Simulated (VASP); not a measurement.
Bulk AlP (zinc blende, no vacuum or surfaces) strained as in a (110) film: strain along the in-plane [001] axis, the other in-plane axis held at its unstrained length, normal axis and ions relaxed with PBEsol. Gaps from PBEsol in VASP (PAW), over mesh and path in the film cell's folded zone.

```tsv
strain (%)	gap (eV)
-1	1.313
+1	1.422
```

Task: Take the line through the two rows and predict the gap at +2 %.

Result: The slope is 0.054 eV per cent, which gives 1.367 + (0.054)(+2) = 1.48 eV. The run gave 1.38 eV, -0.10 eV from the line, so the dependence isn't linear over this range; another valley or band may have taken over.

Runs of the series that failed, ran out of time, didn't relax or are held back are left out.

The compound is AlP in the zinc blende structure.
